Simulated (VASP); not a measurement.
VASP runs on CsGeBr3 (space group R3m) share one base input (PBEsol GGA, plane waves, VASP's PBE PAW potentials (set 64)) and change the settings named in each case.

**POSCAR**
```
CsGeBr3
1
    3.9692850000     2.2916680000     3.3349700000
   -3.9692850000     2.2916680000     3.3349700000
    0.0000000000    -4.5833360000     3.3349700000
Cs Ge Br
1 1 3
Direct
  0.0013000000   0.0013000000   0.0013000000
  0.4770800000   0.4770800000   0.4770800000
  0.0286600000   0.5054650000   0.5054650000
  0.5054650000   0.0286600000   0.5054650000
  0.5054650000   0.5054650000   0.0286600000
```

**KPOINTS**
```
Automatic
0
G
3 3 3
0 0 0
```

INCAR:
```
! general
SYSTEM   =  CsGeBr3
PREC     =  Accurate
ENCUT    =  300
LREAL    =  F
LASPH    =  T

! electronic loop
EDIFF    =  1E-6
NELM     =  100
ALGO     =  Normal
LMAXMIX  =  4

! smearing
ISMEAR   =  -1
SIGMA    =  0.05

! functional
GGA      =  PS

! ions
ISIF     =  2

! output
LWAVE    =  F
LCHARG   =  F
```

POTCAR, in this order: Cs_sv Ge_d Br (PBE.64 set). Program: vasp_std.

```tsv
change	E(σ→0) (eV/atom)	pressure (GPa)	largest force (eV/Å)
base run	-3.4186	-1.12	0.290
GGA removed, POTCAR Cs_sv Ge_d Br (LDA.64 set)	-3.6282	___	___
GGA_COMPAT = .FALSE., LNONCOLLINEAR = .TRUE., LSORBIT = .TRUE., MAGMOM = 0.0 0.0 0.0 0.0 0.0 0.0 0.0 0.0 0.0 0.0 0.0 0.0 0.0 0.0 0.0, program vasp_ncl	-3.4690	-1.12	0.294
KPOINTS 5×5×5 Γ-centred mesh	-3.3998	-0.88	0.163
```

Task: Fill in the missing entries.

Result: 
- GGA removed, POTCAR Cs_sv Ge_d Br (LDA.64 set), pressure (GPa): -2.31
- GGA removed, POTCAR Cs_sv Ge_d Br (LDA.64 set), largest force (eV/Å): 0.234

Energies of different potentials or functionals have different zeros.  Unless said otherwise, spin-orbit coupling is left out, though it shifts the bands of the heavy elements here. At 300 eV the pressure can carry a Pulay error. The 3×3×3 mesh is not converged: going to 5×5×5 moves the largest force from 0.290 to 0.163 eV/Å, more than the change from PBEsol to LDA does, so the forces at 3×3×3 compare settings on that mesh only and are not converged values.

Left out are runs that ran out of time, are held back, or changed the cell or the kind of run, fixed moments of cells without a moment, rows past the twelfth, gaps on odd meshes, pressures of charged cells and columns that move by less than the noise.

The structure comes from a computed database's CsGeBr3 entry (R3m); how it stands against other phases isn't given here. The cell was not relaxed at this level, forces remain on its atoms.
